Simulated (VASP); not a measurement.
A convergence study with VASP on GaSb (zinc blende): a few settings are varied, all else stays as given below, so the limit is that of these other settings. The cell's lengths are 1 % over those of the tabulated start and one atom is moved, so it is off equilibrium.

```
CELL_PARAMETERS angstrom
      0.00000     3.08050     3.08050
      3.08050     0.00000     3.08050
      3.08050     3.08050     0.00000
ATOMIC_POSITIONS crystal
  Ga 0.00000 0.00000 0.00000
  Sb 0.24016 0.25984 0.25984
```

These are PBE GGA, VASP's PBE PAW potentials (set 64) (plane waves; VASP) values and carry that method's errors. The last row used: 900 eV cut-off, 6×6×6 Γ-centred mesh, Gaussian smearing of 0.050 eV, potentials Ga_d Sb_d_GW.

Gaps are read on the run's mesh, which can miss a band edge. Energies of different potentials or hybrids have different zeros.

| setting | E (eV/atom) | pressure (GPa) | gap on the mesh (eV) | plane waves |
|---|---|---|---|---|
| ENCUT = 300, POTCAR Ga_d Sb | -3.6617 | 1.42 | 0.160 | 701 |
| ENCUT = 400, POTCAR Ga_d Sb | -3.6608 | 1.32 | 0.160 | 1073 |
| ENCUT = 520, POTCAR Ga_d Sb | -3.6614 | 1.48 | 0.160 | 1591 |
| ENCUT = 700, POTCAR Ga_d Sb | -3.6613 | 1.47 | 0.160 | 2485 |
| ENCUT = 900, POTCAR Ga_d Sb | -3.6614 | 1.47 | 0.160 | 3647 |
| ENCUT = 300, POTCAR Ga Sb | -3.6642 | 1.65 | 0.159 | 701 |
| ENCUT = 400, POTCAR Ga Sb | -3.6644 | 1.64 | 0.159 | 1073 |
| ENCUT = 520, POTCAR Ga Sb | -3.6645 | 1.65 | 0.159 | 1591 |
| ENCUT = 700, POTCAR Ga Sb | -3.6645 | 1.65 | 0.159 | 2485 |
| ENCUT = 900, POTCAR Ga Sb | -3.6646 | 1.65 | 0.159 | 3647 |
| ENCUT = 300, POTCAR Ga_h Sb | -3.3693 | -34.81 | 0.158 | 701 |
| ENCUT = 400, POTCAR Ga_h Sb | -3.6581 | 0.56 | 0.160 | 1073 |
| ENCUT = 700, POTCAR Ga_h Sb | -3.6597 | 1.45 | 0.160 | 2485 |
| ENCUT = 900, POTCAR Ga_h Sb | -3.6597 | 1.44 | 0.160 | 3647 |
| ENCUT = 300, POTCAR Ga_d Sb_GW | -3.6653 | 1.38 | 0.160 | 701 |
| ENCUT = 400, POTCAR Ga_d Sb_GW | -3.6644 | 1.29 | 0.160 | 1073 |
| ENCUT = 520, POTCAR Ga_d Sb_GW | -3.6651 | 1.45 | 0.160 | 1591 |
| ENCUT = 700, POTCAR Ga_d Sb_GW | -3.6650 | 1.44 | 0.160 | 2485 |
| ENCUT = 900, POTCAR Ga_d Sb_GW | -3.6651 | 1.44 | 0.160 | 3647 |
| ENCUT = 300, POTCAR Ga_d Sb_d_GW | -3.6597 | 0.97 | 0.157 | 701 |
| ENCUT = 400, POTCAR Ga_d Sb_d_GW | -3.6698 | 1.14 | 0.157 | 1073 |
| ENCUT = 520, POTCAR Ga_d Sb_d_GW | -3.6710 | 1.42 | 0.157 | 1591 |
| ENCUT = 700, POTCAR Ga_d Sb_d_GW | -3.6709 | 1.44 | 0.157 | 2485 |
| ENCUT = 900, POTCAR Ga_d Sb_d_GW | -3.6708 | 1.43 | 0.157 | 3647 |

Left out are rungs that failed or repeat a setting and relaxations that didn't move; long series are thinned to 24 rows.

The compound is GaSb in the zinc blende structure. The cell was not relaxed at this level, it is distorted from the ideal structure.
